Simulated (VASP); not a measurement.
Data:

```
CdS
1.0
    0.00000     2.93675     2.93675
    2.93675     0.00000     2.93675
    2.93675     2.93675     0.00000
Cd S
1 1
Direct
  0.00000   0.00000   0.00000
  0.25000   0.25000   0.25000
```

Computed with r2SCAN meta-GGA, VASP's PBE PAW potentials (set 64) (plane waves; VASP 6.6.1). Run with 400 eV cut-off, 9×9×9 Γ-centred mesh, tetrahedra with Blöchl corrections, potentials Cd S.

The job: CdS (zinc blende), 2 atoms, r2SCAN, static run, 400 eV, 9×9×9 Γ-centred mesh, then bands along high-symmetry lines (six segments of 10 k-points each). Roughly how much core time does it take on a busy server core?

About 70 core-seconds (one run on a shared machine, a rough figure). It had 35 irreducible k-points on the mesh, 13 bands, up to 941 plane waves and 21 electronic steps.

The compound is CdS in the zinc blende structure, a metastable form; wurtzite is the usual one. It was relaxed first.
